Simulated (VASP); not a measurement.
VASP runs on Ni$_{3}$Fe (L1_2) share one base input (PBE GGA, plane waves, VASP's PBE PAW potentials (set 64)) and change the settings named in each case.

INCAR:
```
SYSTEM = Ni3Fe
PREC = Accurate
ENCUT = 400
EDIFF = 1E-6
NELM = 100
ALGO = Normal
LREAL = .FALSE.
LASPH = .TRUE.
ISMEAR = 1
SIGMA = 0.1
GGA = PE
LMAXMIX = 4
ISPIN = 2
MAGMOM = 3.0 0.7 0.7 0.7
LORBIT = 10
LWAVE = .FALSE.
LCHARG = .FALSE.
ISIF = 2
```

**POSCAR**
```
Ni3Fe
3.5958910
  1.0000000000   0.0000000000   0.0000000000
  0.0000000000   1.0149189728   0.0000000000
  0.0000000000   0.0000000000   0.9979254099
Fe Ni
1 3
Direct
  0.0000000000   0.0000000000   0.0000000000
  0.0000000000   0.5000000000   0.5000000000
  0.5000000000   0.0000000000   0.5000000000
  0.5249060000   0.5000000000   0.0000000000
```

### KPOINTS
```
Automatic mesh
0
Gamma
8 8 8
0 0 0
```

POTCAR, in this order: Fe Ni (PBE.64 set). Program: vasp_std.

| change | E(σ→0) (eV/atom) | pressure (GPa) | largest force (eV/Å) | moment (μB) | −TS (eV) | irreducible k-points |
|---|---|---|---|---|---|---|
| base run | -6.2223 | -9.38 | 0.580 | 4.96 | -0.0020 | 125 |
| KPOINTS 2×2×2 Monkhorst-Pack mesh | -6.3125 | -12.75 | 0.513 | 4.00 | 0.0092 | 1 |
| KPOINTS 3×3×3 Monkhorst-Pack mesh | -6.2479 | -10.69 | 0.562 | 4.44 | 0.0012 | 8 |
| KPOINTS 4×4×4 Monkhorst-Pack mesh | -6.2409 | -10.17 | 0.596 | 4.75 | -0.0047 | 8 |
| KPOINTS 9×9×9 Monkhorst-Pack mesh | -6.2217 | -9.40 | 0.581 | 4.93 | -0.0007 | 125 |
  The base run's pressure lies -0.49 GPa from that at 550 eV (Pulay error).

Left out are runs that ran out of time, are held back, or changed the cell or the kind of run, fixed moments of cells without a moment, rows past the twelfth, gaps on odd meshes, pressures of charged cells and columns that move by less than the noise.

The compound is Ni3Fe in the L1_2 structure. The cell was not relaxed at this level, it is distorted from the ideal structure. The spin order is the one that the start imposed; others were not tried in this run.
